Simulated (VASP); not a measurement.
# CdSe (Cadmoselite): excitons from the Bethe-Salpeter equation, part 2 of 5

What does the electron-hole attraction do to the spectrum of CdSe (Cadmoselite)? The cell is of the wurtzite type, one of the forms listed for this formula. The start is a cell from a database of measured crystal structures.

VASP 6.6.1, plane waves and PAW; the level of theory is named at each step.

So far. Step 2 (Relaxation): At LDA, with these data sets, the largest force is down to 0.0084 eV/Å.

The database entry behind the starting cell differs from later determinations by our own check (inner coordinate of an old entry), so it need not match the best structure at ambient conditions.

## Step 3: Ground state

This step: LDA; plane waves and PAW (Cd_GW, Se_GW) (VASP 6.6.1).

The orbitals come from a self-consistent LDA run with a tight EDIFF and a narrow smearing. KPOINTS_OPT adds the bands along a path, which shows whether the mesh holds the band edges.

The input, INCAR:

```
SYSTEM = CdSe
PREC = Accurate
ENCUT = 300
EDIFF = 1E-08
NELM = 100
ISMEAR = 0
SIGMA = 0.01
LREAL = .FALSE.
ALGO = Normal
GGA = CA
NBANDS = 24
LORBIT = 11
LWAVE = .TRUE.
LCHARG = .FALSE.
KPAR = 8
```

The input, POSCAR:

```
CdSe
1.0
    4.3000000000      0.0000000000      0.0000000000
   -2.1500000000      3.7239092363      0.0000000000
    0.0000000000      0.0000000000      7.0200000000
Cd Se
2 2
Direct
    0.6666666667      0.3333333333      0.5048206220
    0.3333333333      0.6666666667      0.0048206220
    0.6666666667      0.3333333333      0.8801793780
    0.3333333333      0.6666666667      0.3801793780
```

The input, KPOINTS:

```
Automatic mesh
0
Gamma
6 6 4
0 0 0
```

The input, KPOINTS_OPT:

```
Line mode
12
Line-mode
Reciprocal
  0.00000000   0.00000000   0.00000000 GAMMA
  0.50000000   0.00000000   0.00000000 M

  0.50000000   0.00000000   0.00000000 M
  0.33333333   0.33333333   0.00000000 K

  0.33333333   0.33333333   0.00000000 K
  0.00000000   0.00000000   0.00000000 GAMMA

  0.00000000   0.00000000   0.00000000 GAMMA
  0.00000000   0.00000000   0.50000000 A

  0.00000000   0.00000000   0.50000000 A
  0.50000000   0.00000000   0.50000000 L

  0.50000000   0.00000000   0.50000000 L
  0.33333333   0.33333333   0.50000000 H

  0.33333333   0.33333333   0.50000000 H
  0.00000000   0.00000000   0.50000000 A

  0.50000000   0.00000000   0.50000000 L
  0.50000000   0.00000000   0.00000000 M

  0.33333333   0.33333333   0.00000000 K
  0.33333333   0.33333333   0.50000000 H
```

PAW data sets: Cd_GW and Se_GW (LDA family, release 64).

Launch:

```console
$ mpirun -np 8 vasp_std
```

The log of the run:

```text
[banner, memory and clock lines left out]
running    8 mpi-ranks, on    1 nodes
 distrk:  each k-point on    1 cores,    8 groups
 distr:  one band on    1 cores,    1 groups

 POSCAR found type information on POSCAR CdSe
 POSCAR found :  2 types and       4 ions
 [... a notice as in an earlier step ...]

 LDA part: xc-table for (Slater(with rela. corr.)+CA(PZ))
 , standard interpolation
 POSCAR, INCAR and KPOINTS ok, starting setup
 FFT: planning ... GRIDC
 FFT: planning ... GRID_SOFT
 FFT: planning ... GRID
 WAVECAR not read
 entering main loop
       N       E                     dE             d eps       ncg     rms          rms(c)
DAV:   1     0.177299614213E+03    0.17730E+03   -0.12863E+04  1088   0.903E+02
DAV:   2    -0.341423926965E+01   -0.18071E+03   -0.17677E+03  1440   0.312E+02
DAV:   3    -0.139956699793E+02   -0.10581E+02   -0.10532E+02  1552   0.719E+01
DAV:   4    -0.143289058756E+02   -0.33324E+00   -0.33310E+00  1448   0.143E+01
DAV:   5    -0.143457852411E+02   -0.16879E-01   -0.16878E-01  1592   0.276E+00    0.849E+00
DAV:   6    -0.136436084804E+02    0.70218E+00   -0.13047E+00  1368   0.114E+01    0.655E+00
DAV:   7    -0.135890302714E+02    0.54578E-01   -0.58407E-01  1376   0.412E+00    0.207E+00
DAV:   8    -0.135789661302E+02    0.10064E-01   -0.86649E-02  1312   0.270E+00    0.282E-01
DAV:   9    -0.135775324493E+02    0.14337E-02   -0.11634E-02  1360   0.128E+00    0.670E-02
DAV:  10    -0.135773824665E+02    0.14998E-03   -0.16281E-03  1360   0.446E-01    0.387E-02
DAV:  11    -0.135773653562E+02    0.17110E-04   -0.16622E-04  1352   0.118E-01    0.970E-03
DAV:  12    -0.135773682291E+02   -0.28729E-05   -0.37379E-05  1568   0.473E-02    0.808E-03
DAV:  13    -0.135773665417E+02    0.16874E-05   -0.10941E-05  1328   0.337E-02    0.144E-03
DAV:  14    -0.135773666020E+02   -0.60325E-07   -0.73082E-07  1320   0.586E-03    0.452E-04
DAV:  15    -0.135773666006E+02    0.13833E-08   -0.32691E-08  1336   0.153E-03
   1 F= -.13577367E+02 E0= -.13577367E+02  d E =-.657775E-52
 Start KPOINTS_OPT (optional k-point list driver)
k-point batch [1-21\108]
       N       E                     dE             ncg
DAV:   1     0.668004866770E+03   -0.11160E+05     1080
DAV:   2    -0.302990497610E+04   -0.36979E+04     1392
DAV:   3    -0.326886327941E+04   -0.23896E+03     1576
DAV:   4    -0.327493272465E+04   -0.60694E+01     1400
DAV:   5    -0.327532498112E+04   -0.39226E+00     1672
DAV:   6    -0.327533065146E+04   -0.56703E-02     1400
DAV:   7    -0.327533097154E+04   -0.32007E-03     1672
DAV:   8    -0.327533097650E+04   -0.49671E-05     1448
DAV:   9    -0.327533097675E+04   -0.24968E-06     1480
DAV:  10    -0.327533097676E+04   -0.51714E-08     1016
[...]
k-point batch [106-108\108]
       N       E                     dE             ncg
DAV:   1     0.149995232227E+05   -0.24369E+04      160
DAV:   2     0.144797054036E+05   -0.51982E+03      224
DAV:   3     0.144533259150E+05   -0.26379E+02      208
DAV:   4     0.144523521368E+05   -0.97378E+00      216
DAV:   5     0.144523300077E+05   -0.22129E-01      200
DAV:   6     0.144523285530E+05   -0.14547E-02      224
DAV:   7     0.144523285316E+05   -0.21456E-04      200
DAV:   8     0.144523285303E+05   -0.13059E-05      208
DAV:   9     0.144523285302E+05   -0.25197E-07      184
DAV:  10     0.144523285302E+05   -0.18517E-08      120
 writing wavefunctions
```

The job ended after 13 s (8 MPI ranks of Intel Xeon Platinum 8488C (Sapphire Rapids), shared host; peak memory 1.5 GiB; 78 s of CPU time).

Parts of OUTCAR (step 3):

```text
 Found     21 irreducible k-points:

   k-points           NKPTS =     21   k-points in BZ     NKDIM =     21   number of bands    NBANDS=     24

   dimension x,y,z NGX =    24 NGY =   24 NGZ =   40
   dimension x,y,z NGXF=    48 NGYF=   48 NGZF=   80

   ENCUT  =  300.0 eV  22.05 Ry    4.70 a.u.   6.07  6.07  9.91*2*pi/ulx,y,z

   NELECT =      36.0000    total number of electrons

 E-fermi :   2.0826

 k-point     1 :       0.0000    0.0000    0.0000
  band No.  band energies     occupation
    ...
     14       1.1961      2.00000
     15       1.1961      2.00000
     16       1.9194      2.00000
     17       1.9774      2.00000
     18       1.9774      2.00000
     19       2.3815      0.00000
     20       3.9797      0.00000
     21       7.6932      0.00000
     22       7.6932      0.00000
     23       7.9685      0.00000
    ...

 k-point     2 :       0.1667   -0.0000    0.0000
  band No.  band energies     occupation
    ...
     14       0.1174      2.00000
     15       0.4955      2.00000
     16       0.8695      2.00000
     17       1.7078      2.00000
     18       1.7800      2.00000
     19       3.7799      0.00000
     20       4.9618      0.00000
     21       7.0383      0.00000
     22       8.0553      0.00000
     23       8.0593      0.00000
    ...

  Total       -1.3523526     -1.3523526     -1.3232234      0.0000000      0.0000000      0.0000000
  in kB      -19.2750662    -19.2750662    -18.8598878      0.0000000      0.0000000      0.0000000
  external PRESSURE =     -19.1366734 kB  Pullay stress =       0.0000000 kB

  energy-cutoff  :      300.00
  volume of cell :      112.41
      direct lattice vectors                 reciprocal lattice vectors
     4.300000000  0.000000000  0.000000000     0.232558140  0.134267504  0.000000000
    -2.150000000  3.723909236  0.000000000     0.000000000  0.268535009  0.000000000
     0.000000000  0.000000000  7.020000000     0.000000000  0.000000000  0.142450142

 POSITION                                       TOTAL-FORCE (eV/Angst)
 -----------------------------------------------------------------------------------
      2.15000      1.24130      3.54384        -0.000000      0.000000     -0.008783
     -0.00000      2.48261      0.03384         0.000000      0.000000     -0.008783
      2.15000      1.24130      6.17886         0.000000      0.000000      0.008783
     -0.00000      2.48261      2.66886        -0.000000     -0.000000      0.008783
 -----------------------------------------------------------------------------------
    total drift:                                0.000001      0.000001      0.000512

  FREE ENERGIE OF THE ION-ELECTRON SYSTEM (eV)
  ---------------------------------------------------
  free  energy   TOTEN  =       -13.5773666006 eV

  energy  without entropy=      -13.5773666006  energy(sigma->0) =      -13.57736660

 total charge
# of ion       s       p       d       f       tot
--------------------------------------------------
    1        0.531   0.416   9.680   0.018  10.646
    2        0.531   0.416   9.680   0.018  10.646
    3        1.438   2.337   0.023   0.000   3.798
    4        1.438   2.337   0.023   0.000   3.798
--------------------------------------------------
tot          3.938   5.506  19.406   0.036  28.887

[... 3 parts as in an earlier step ...]

[... 7 further parts left out ...]
```

This step gave:

```yaml
fermi_energy: 2.083 eV
pressure: -1.914 GPa
least_gap_on_mesh_and_path: 0.4041 eV
least_direct_gap_on_mesh_and_path: 0.4041 eV
```

The highest empty bands on the path are converged less tightly, to about 0.1 eV. Electronic bands along the path, in eV, zero at the valence-band top; v1 is the highest filled band, c1 the lowest empty one:

| point | v4 | v3 | v2 | v1 | c1 | c2 | c3 | c4 |
| --- | --- | --- | --- | --- | --- | --- | --- | --- |
| Γ | -0.78 | -0.06 | 0.00 | 0.00 | 0.40 | 2.00 | 5.72 | 5.72 |
| 0.55 of the way | -2.38 | -1.47 | -0.63 | -0.45 | 2.53 | 3.32 | 4.96 | 5.68 |
| M | -2.73 | -1.90 | -1.38 | -0.77 | 3.03 | 3.15 | 4.60 | 5.95 |
| 0.55 of the way | -2.79 | -2.25 | -1.55 | -1.35 | 3.85 | 4.24 | 4.31 | 5.95 |
| K | -3.13 | -1.93 | -1.93 | -1.72 | 4.02 | 4.64 | 4.64 | 6.80 |
| 0.55 of the way | -2.43 | -1.58 | -0.60 | -0.56 | 2.64 | 3.78 | 4.89 | 5.39 |
| Γ | -0.78 | -0.06 | 0.00 | 0.00 | 0.40 | 2.00 | 5.72 | 5.72 |
| 0.45 of the way | -0.69 | -0.69 | -0.10 | -0.10 | 1.43 | 2.08 | 5.60 | 5.79 |
| A | -0.41 | -0.41 | -0.41 | -0.41 | 2.17 | 2.17 | 5.66 | 5.66 |
| 0.45 of the way | -1.37 | -1.37 | -0.86 | -0.86 | 3.18 | 3.18 | 4.82 | 4.82 |
| L | -1.40 | -1.40 | -1.38 | -1.38 | 2.73 | 2.73 | 4.71 | 4.71 |
| 0.45 of the way | -1.97 | -1.97 | -1.22 | -1.22 | 3.20 | 3.20 | 5.06 | 5.06 |
| H | -2.50 | -2.50 | -1.16 | -1.16 | 3.58 | 3.58 | 5.61 | 5.61 |
| 0.55 of the way | -1.39 | -1.39 | -1.15 | -1.15 | 3.50 | 3.50 | 4.77 | 4.77 |
| A | -0.41 | -0.41 | -0.41 | -0.41 | 2.17 | 2.17 | 5.66 | 5.66 |
| jump to L | -1.40 | -1.40 | -1.38 | -1.38 | 2.73 | 2.73 | 4.71 | 4.71 |
| 0.55 of the way | -2.31 | -1.77 | -1.20 | -0.93 | 2.63 | 3.18 | 5.00 | 5.15 |
| M | -2.73 | -1.90 | -1.38 | -0.77 | 3.03 | 3.15 | 4.60 | 5.95 |
| jump to K | -3.13 | -1.93 | -1.93 | -1.72 | 4.02 | 4.64 | 4.64 | 6.80 |
| 0.45 of the way | -2.98 | -1.93 | -1.60 | -1.60 | 4.21 | 4.21 | 4.42 | 6.31 |
| H | -2.50 | -2.50 | -1.16 | -1.16 | 3.58 | 3.58 | 5.61 | 5.61 |

Of the projections kept (Cd, Se), the largest for each band there; the rest of the weight can lie on other orbitals:

| point | v4 | v3 | v2 | v1 | c1 | c2 | c3 | c4 |
| --- | --- | --- | --- | --- | --- | --- | --- | --- |
| Γ | Se 0.76 | Se 0.79 | Se 0.79 | Se 0.79 | Cd 0.59 | Cd 0.69 | Cd 0.80 | Cd 0.80 |
| M | Se 0.68 | Se 0.75 | Se 0.72 | Se 0.77 | Cd 0.56 | Cd 0.72 | Se 0.54 | Se 0.59 |
| K | Se 0.72 | Se 0.71 | Se 0.71 | Se 0.72 | Cd 0.68 | Se 0.54 | Se 0.54 | Se 0.75 |
| Γ | Se 0.76 | Se 0.79 | Se 0.79 | Se 0.79 | Cd 0.59 | Cd 0.69 | Cd 0.80 | Cd 0.80 |
| A | Se 0.77 | Se 0.77 | Se 0.77 | Se 0.77 | Cd 0.55 | Cd 0.55 | Se 0.53 | Se 0.53 |
| L | Se 0.74 | Se 0.74 | Se 0.75 | Se 0.75 | Cd 0.66 | Cd 0.66 | Cd 0.66 | Cd 0.66 |

The cell has a gap of 0.404 eV on mesh and path. Spin-orbit coupling is left out, which can shift or reorder these edges.

## Step 4: Empty bands

ALGO = Exact makes the empty bands from the converged ground state in one step. LOPTICS writes the k-derivatives of the orbitals (WAVEDER), which give the long-wavelength limit of the screening.

The input, INCAR:

```
SYSTEM = CdSe
PREC = Accurate
ENCUT = 300
ISMEAR = 0
SIGMA = 0.01
LREAL = .FALSE.
GGA = CA
NBANDS = 256
ALGO = Exact
NELM = 1
LWAVE = .TRUE.
LCHARG = .FALSE.
LOPTICS = .TRUE.
NEDOS = 1000
CSHIFT = 0.1
```

POSCAR is that of step 3.

KPOINTS is that of step 3.

Launch:

```console
$ mpirun -np 8 vasp_std
```

The log of the run:

```text
[banner, memory and clock lines left out]
running    8 mpi-ranks, on    1 nodes
 distrk:  each k-point on    8 cores,    1 groups
 distr:  one band on    1 cores,    8 groups

 POSCAR found type information on POSCAR CdSe
 POSCAR found :  2 types and       4 ions
 [... a notice as in an earlier step ...]

 LDA part: xc-table for (Slater(with rela. corr.)+CA(PZ))
 , standard interpolation
 found WAVECAR, reading the header
  number of bands has changed, file:    24 present:   256
  trying to continue reading WAVECAR, but it might fail
 POSCAR, INCAR and KPOINTS ok, starting setup
 FFT: planning ... GRIDC
 FFT: planning ... GRID_SOFT
 FFT: planning ... GRID
 reading WAVECAR
 random initialization beyond band           24
 the WAVECAR file was read successfully
 initial charge from wavefunction
 entering main loop
       N       E                     dE             d eps       ncg     rms          rms(c)
DIA:   1    -0.135773666022E+02   -0.13577E+02    0.00000E+00     0   0.000E+00
   1 F= -.13577367E+02 E0= -.13577367E+02  d E =-.400155E-66
 writing wavefunctions
 optical routines
 imaginary and real dielectric function
 recalculating local potential from charge density
 direction            1
 direction            2
 direction            3
```

Run time: 20 s. Hardware: 8 MPI ranks; peak memory 2 GiB; 2.1 min of CPU time.

OUTCAR, selected parts (step 4):

```text
 Found     21 irreducible k-points:

   k-points           NKPTS =     21   k-points in BZ     NKDIM =     21   number of bands    NBANDS=    256

   NELECT =      36.0000    total number of electrons

 E-fermi :   2.0972

 k-point     1 :       0.0000    0.0000    0.0000
  band No.  band energies     occupation
    ...
     14       1.1961      2.00000
     15       1.1961      2.00000
     16       1.9195      2.00000
     17       1.9774      2.00000
     18       1.9774      2.00000
     19       2.3815      0.00000
     20       3.9796      0.00000
     21       7.6932      0.00000
     22       7.6932      0.00000
     23       7.9685      0.00000
    ...

 k-point     2 :       0.1667   -0.0000    0.0000
  band No.  band energies     occupation
    ...
     14       0.1174      2.00000
     15       0.4955      2.00000
     16       0.8695      2.00000
     17       1.7078      2.00000
     18       1.7801      2.00000
     19       3.7799      0.00000
     20       4.9618      0.00000
     21       7.0383      0.00000
     22       8.0552      0.00000
     23       8.0593      0.00000
    ...

  Total       -1.3495815     -1.3495815     -1.3204154      0.0000000     -0.0000000      0.0000000
  in kB      -19.2355699    -19.2355699    -18.8198652      0.0000000     -0.0000000      0.0000000
  external PRESSURE =     -19.0970017 kB  Pullay stress =       0.0000000 kB

 POSITION                                       TOTAL-FORCE (eV/Angst)
 -----------------------------------------------------------------------------------
      2.15000      1.24130      3.54384        -0.000000     -0.000000     -0.008781
     -0.00000      2.48261      0.03384        -0.000000     -0.000000     -0.008781
      2.15000      1.24130      6.17886         0.000000     -0.000000      0.008781
     -0.00000      2.48261      2.66886        -0.000000      0.000000      0.008781
 -----------------------------------------------------------------------------------
    total drift:                                0.000001      0.000001      0.000513

  FREE ENERGIE OF THE ION-ELECTRON SYSTEM (eV)
  ---------------------------------------------------
  free  energy   TOTEN  =       -13.5773666022 eV

  energy  without entropy=      -13.5773666022  energy(sigma->0) =      -13.57736660

 plasma frequency squared (from intraband transitions) (eV^2)
  --------------------------------------------------------------------------------------
       0.000       0.000      -0.000
       0.000       0.000       0.000
       0.000       0.000       0.000

[... 8 parts as in an earlier step ...]

[... 5 further parts left out ...]
```

The gap is read on the k-mesh alone, so it is an upper bound where the band edges lie off the mesh.

This step gave:

```yaml
gap_on_the_k_mesh: 0.4041 eV
least_direct_gap_on_the_k_mesh: 0.4041 eV
```

WAVECAR now holds 256 bands for 36 electrons. Its independent-particle dielectric tensor has xx, yy, zz = 32.5, 32.5, 23.9 on this mesh, which isn't tested for convergence in mesh or bands and lacks local fields. A value this large is set by the few k points at the smallest gap, and it enters the screening of any GW step.

(Continued in part 3 of 5.)

[Lines on the potential files, build, host, timing and source positions are cut from VASP's logs without a mark.]

[Logs are printed without paths, hosts, clocks, repeated set-up lines and the standing remarks that a program may print on its own settings, such as how far it seeks lower states.]

[Hosts, paths, dates, database ids (printed as entryN), source tags and the programs' standing remarks are cut or masked in the printed files.]

[Pressures printed for these runs are not shown converged in the cutoff: they can be off by several GPa and have the wrong sign.]

[In band tables of VASP the shares of atoms and orbitals are scaled to a sum of 1 inside the atoms' spheres.]
